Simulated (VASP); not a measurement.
# LaSb in VASP: further runs, part 3 of 3

VASP 6.6.1. The steps go on from the part before.

## (4) Single point, r2SCAN

This run uses another cell than the first one, of 48.15 Å³/atom.

POSCAR

```
LaSb
1.0
    0.0181908027      3.6381605446      3.6381605446
    3.6381605446      0.0181908027      3.6381605446
    3.6563513473      3.6563513473      0.0000000000
La Sb
1 1
Direct
    0.0000000000      0.0000000000      0.0000000000
    0.2500000000      0.2500000000      0.2500000000
```

INCAR.step1

```
PREC = Accurate ; ENCUT = 550
ISMEAR = 0 ; SIGMA = 0.05
LREAL = False ; LASPH = True
NELM = 200 ; NBANDS = 15
GGA = PE ; ALGO = Normal
EDIFF = 1E-5 ; LWAVE = True
LCHARG = False ; GGA_COMPAT = False
LMAXMIX = 6
```

INCAR.step2

```
PREC = Accurate ; ENCUT = 550
EDIFF = 1E-6 ; ISMEAR = 0
SIGMA = 0.05 ; LREAL = False
LASPH = True ; NELM = 200
ALGO = Normal ; ISIF = 2
LWAVE = False ; LCHARG = True
METAGGA = R2SCAN ; LMIXTAU = True
LELF = True ; LVHAR = True
NBANDS = 15 ; ISTART = 1
GGA_COMPAT = False ; LMAXMIX = 6
```

KPOINTS

```
regular mesh
0
Gamma
  6 6 6
```

Potentials or basis: VASP PAW PBE potentials, release 64 (La, Sb).

Started as:

```
> cat potpaw_PBE.64/La/POTCAR potpaw_PBE.64/Sb/POTCAR > POTCAR
> cp INCAR.step1 INCAR
> mpirun -np 1 vasp_std > vasp.out
> cp INCAR.step2 INCAR
> mpirun -np 1 vasp_std > vasp.out
```

OUTCAR:

```text
PREC = Accurate
   ENCUT = 550
   EDIFF = 1E-6
   ISMEAR = 0
   LREAL = False
   LASPH = True
   NELM = 200
   ISIF = 2
   METAGGA = R2SCAN
   ISTART = 1

 ion  position               nearest neighbor table
   1  0.000  0.000  0.000-   2 3.14   2 3.14   2 3.16   2 3.16
   2  0.250  0.250  0.250-   1 3.14   1 3.14   1 3.16   1 3.16

  LATTYP: Found a body centered orthorhombic cell.
 ALAT       =     5.1194103044
 B/A-ratio  =     1.0100502512
 C/A-ratio  =     1.4213201632

  Lattice vectors:

 A1 = (   3.6381605446,   0.0181908027,  -3.6381605446)
 A2 = (  -3.6381605446,  -0.0181908027,  -3.6381605446)
 A3 = (   0.0181908027,   3.6381605446,   3.6381605446)

Analysis of symmetry for initial positions (statically):
=====================================================================
 Subroutine PRICEL returns:
 Original cell was already a primitive cell.

 Routine SETGRP: Setting up the symmetry group for a
 body centered orthorhombic supercell.

 Subroutine GETGRP returns: Found  4 space group operations
 (whereof  4 operations were pure point group operations)
 out of a pool of  8 trial point group operations.

The static configuration has the point symmetry C_2v.

Analysis of symmetry for dynamics (positions and initial velocities):
=====================================================================
 Subroutine PRICEL returns:
 Original cell was already a primitive cell.

 Routine SETGRP: Setting up the symmetry group for a
 body centered orthorhombic supercell.

 Subroutine GETGRP returns: Found  4 space group operations
 (whereof  4 operations were pure point group operations)
 out of a pool of  8 trial point group operations.

The dynamic configuration has the point symmetry C_2v.

 Subroutine INISYM returns: Found  4 space group operations
 (whereof  4 operations are pure point group operations),
 and found     1 'primitive' translations

----------------------------------------------------------------------------------------

                                     Primitive cell

  volume of cell :      96.3085

  direct lattice vectors                    reciprocal lattice vectors
     0.018190803  3.638160545  3.638160545    -0.138122701  0.138122701  0.137432088
     3.638160545  0.018190803  3.638160545     0.138122701 -0.138122701  0.137432088
     3.656351347  3.656351347  0.000000000     0.136748346  0.136748346 -0.137432088

  length of vectors
     5.145168141  5.145168141  5.170861664     0.238837476  0.238837476  0.237250499

  position of ions in fractional coordinates (direct lattice)
     0.000000000  0.000000000  0.000000000
     0.250000000  0.250000000  0.250000000

  ion indices of the primitive-cell ions
   primitive index   ion index
                 1           1
                 2           2

----------------------------------------------------------------------------------------

 KPOINTS: regular mesh

Automatic generation of k-mesh.
 Grid dimensions read from file:
 generate k-points for:    6    6    6

[... 25 lines left out ...]
  0.333333  0.166667  0.000000      4.000000
[... 16 lines left out ...]
 -0.166667  0.333333  0.166667      4.000000
  0.500000  0.500000  0.166667      4.000000
 [... further k-points ...]
   k-points           NKPTS =     46   k-points in BZ     NKDIM =     46   number of bands    NBANDS=     15
   number of dos      NEDOS =    301   number of ions     NIONS =      2
   total plane-waves  NPLWV =  64000
   dimension x,y,z NGX =    40 NGY =   40 NGZ =   40
   dimension x,y,z NGXF=    80 NGYF=   80 NGZF=   80
   ions per type =               1   1
   NGX,Y,Z   is equivalent  to a cutoff of  12.92, 12.92, 12.86 a.u.
   NGXF,Y,Z  is equivalent  to a cutoff of  25.85, 25.85, 25.72 a.u.
 SYSTEM =  unknown system
   PREC   = accura    normal or accurate (medium, high low for compatibility)
   ISTART =      1    job   : 0-new  1-cont  2-samecut
   ICHARG =      0    charge: 1-file 2-atom 10-const
   ISPIN  =      1    spin polarized calculation?
   LNONCOLLINEAR =      F non collinear calculations
   LSORBIT =      F    spin-orbit coupling
   LASPH  =      T    aspherical Exc in radial PAW
   ENCUT  =  550.0 eV  40.42 Ry    6.36 a.u.   9.84  9.84  9.89*2*pi/ulx,y,z
   NELM   =    200;   NELMIN=  2; NELMDL=  0     # of ELM steps
   EDIFF  = 0.1E-05   stopping-criterion for ELM
   LREAL  =      F    real-space projection
   EDIFFG = 0.1E-04   stopping-criterion for IOM
   NSW    =      0    number of steps for IOM
   IBRION =     -1    ionic relax: 0-MD 1-quasi-New 2-CG
   NFREE  =      0    steps in history (QN), initial steepest desc. (CG)
   ISIF   =      2    stress and relaxation
   ISYM   =      2    0-nonsym 1-usesym 2-fastsym
   POTIM  = 0.5000    time-step for ionic-motion
   TEBEG  =    0.0;   TEEND  =   0.0 temperature during run
   PSTRESS=    0.0 pullay stress
   NELECT =      16.0000    total number of electrons
   NUPDOWN=      -1.0000    fix difference up-down
   EMIN   =  10.00;   EMAX   =-10.00  energy-range for DOS
   EFERMI =   0.00;   METHOD = LEGACY
   ISMEAR =     0;   SIGMA  =   0.05  broadening in eV -4-tet -1-fermi 0-gaus
   EFERMI_NEDOS =   21; number of points for ismear=-14 and -15
   IALGO  =     38    algorithm
   IMIX   =      4    mixing-type and parameters
     AMIX     =   0.40;   BMIX     =  1.00
     AMIX_MAG =   1.60;   BMIX_MAG =  1.00
  volume/ion in A,a.u.               =      48.15       324.96
  Fermi-wavevector in a.u.,A,eV,Ry     =   0.899967  1.700691 11.019911  0.809941
  Thomas-Fermi vector in A             =   2.022866
   LORBIT       =      0    0 simple, 1 ext, 2 COOP (PROOUT), +10 PAW based schemes
   METAGGA = R2SCAN    functional components
   LHFCALC =     F    Hartree Fock is set to
   AEXX    =    0.0000 exact exchange contribution
   IVDW    =     0    specifies the selected vdW correction
   LEPSILON=     F    determine dielectric tensor
   LRPA    =     F    only Hartree local field effects (RPA)
 non-spin polarized calculation
 Gauss-broadening in eV      SIGMA  =   0.05
  energy-cutoff  :      550.00
  volume of cell :       96.31
 maximum number of plane-waves:      2837
   NGX = 19   NGY = 19   NGZ = 19

 number of electron      16.0000000 magnetization

 Free energy of the ion-electron system (eV)
  ---------------------------------------------------
  ext. energy  EPLUGINS =         0.00000000
  ---------------------------------------------------
  free energy    TOTEN  =       -57.37931171 eV

  energy without entropy =      -57.37931171  energy(sigma->0) =      -57.37931171

 E-fermi :   3.4216     XC(G=0):  -8.1269

 val. band max:        3.1589599253   @ k =  -0.3333   0.1667   0.5000
 cond. band min:       4.7128416797   @ k =  -0.1667   0.5000   0.3333
 fundamental gap:      1.5538817544
 Fermi energy:         3.4216268232

 k-point     1 :       0.0000    0.0000    0.0000
  band No.  band energies     occupation
      1     -30.4465      2.00000
      2     -13.6673      2.00000
      3     -13.6668      2.00000
      4     -13.6661      2.00000
      5      -4.8691      2.00000
      6       2.2128      2.00000
      7       2.2243      2.00000
      8       2.2364      2.00000
      9       5.2137      0.00000
     10       5.8329      0.00000
     11       5.8349      0.00000
     12       5.8371      0.00000
     13       5.9312      0.00000
     14       5.9327      0.00000
[... 401 lines left out ...]
      2     -13.7902      2.00000
      3     -13.7107      2.00000
      4     -13.7009      2.00000
      5      -4.2972      2.00000
      6       1.6630      2.00000
      7       2.8659      2.00000
      8       2.9862      2.00000
      9       4.8380      0.00000
     10       5.6912      0.00000
     11       5.7723      0.00000
     12       5.8389      0.00000
     13       5.8580      0.00000
     14       5.9328      0.00000
     15       5.9782      0.00000

 [... further k-points ...]

------------------------ aborting loop because EDIFF is reached ----------------------------------------

  FORCE on cell =-STRESS in cart. coord.  units (eV):
  Direction    XX          YY          ZZ          XY          YZ          ZX
  --------------------------------------------------------------------------------------
  -------------------------------------------------------------------------------------
  Total       -0.0093933     -0.0093933     -0.0090394     -0.1462830      0.0000000      0.0000000
  in kB       -0.1562651     -0.1562651     -0.1503792     -2.4335472      0.0000000      0.0000000
  external PRESSURE =      -0.1543031 kB  Pullay stress =       0.0000000 kB

 VOLUME and BASIS-vectors are now :
 -----------------------------------------------------------------------------
  energy-cutoff  :      550.00
  volume of cell :       96.31
      direct lattice vectors                 reciprocal lattice vectors
     0.018190803  3.638160545  3.638160545    -0.138122701  0.138122701  0.137432088
     3.638160545  0.018190803  3.638160545     0.138122701 -0.138122701  0.137432088
     3.656351347  3.656351347  0.000000000     0.136748346  0.136748346 -0.137432088

 POSITION                                       TOTAL-FORCE (eV/Angst)
 -----------------------------------------------------------------------------------
      0.00000      0.00000      0.00000        -0.000000     -0.000000      0.072714
      1.82818      1.82818      1.81908         0.000000      0.000000     -0.072714
 -----------------------------------------------------------------------------------
    total drift:                                0.000000      0.000000     -0.000039

  FREE ENERGIE OF THE ION-ELECTRON SYSTEM (eV)
  ---------------------------------------------------
  free  energy   TOTEN  =       -57.3793117130 eV

  energy  without entropy=      -57.3793117130  energy(sigma->0) =      -57.37931171
```

Run time: 4.8 min. Hardware: 1 thread of Intel Xeon 8259CL, shared host; peak memory 0.33 GiB.

What came out:

```yaml
Free_energy: -57.3793 eV
Pressure: 0.0 GPa
Largest_force: 0.073 eV/Å
Band_gap_on_the_k_mesh: 1.55 eV
```

Forces on the atoms (eV/Å):
```
La   0.000  0.000  0.073
Sb   0.000  0.000 -0.073
```

Stress tensor (GPa, compression positive):
```
-0.02 -0.24  0.00
-0.24 -0.02  0.00
 0.00  0.00 -0.02
```

Levels at points of the mesh, in eV from the valence-band top:
```tsv
k point	band 6	band 7	band 8	band 9	band 10	band 11
(0.00, 0.00, 0.00)	-0.95	-0.93	-0.92	2.05	2.67	2.68
(0.50, 0.00, 0.00)	-1.18	-0.61	-0.60	2.44	2.57	2.57
(0.50, 0.50, 0.00)	-1.67	-0.02	-0.01	1.61	2.52	2.63
(0.00, 0.00, 0.50)	-1.21	-0.61	-0.60	2.45	2.57	2.57
(0.50, 0.00, 0.50)	-1.67	-0.01	-0.01	1.61	2.52	2.63
```

Caveat: the PAW data sets were made with another functional, which shifts forces and pressure a little; spin-orbit coupling is left out, which moves the levels of the heavy elements.

## (5) Summary

| cell | gap on the mesh (eV) | pressure (GPa) | largest force (eV/Å) |
| --- | --- | --- | --- |
| a = 5.262 Å, angles 60.0°, 2 atoms, atomic positions A | 1.61 | -2.1 | - |
| a = 5.145 Å, angles 60.0°, 2 atoms, atomic positions B | 1.51 | 0.1 | 0.53 |
| a = 5.145, b = 5.145, c = 5.171 Å, angles 59.8, 59.8, 59.7°, 2 atoms, atomic positions A | 1.55 | 0.0 | 0.07 |

Alike in all rows: task single point; level r2SCAN; potentials or basis VASP PAW PBE potentials, release 64 (La, Sb); no spin polarisation; k mesh 6 × 6 × 6; cutoff (eV) 550; smearing gaussian 0.05 eV.

Caveats: the PAW data sets were made with another functional, which shifts forces and pressure a little; spin-orbit coupling is left out, which moves the levels of the heavy elements.

Total energies depend on the potentials used, so only differences within one code and one set of settings carry meaning.
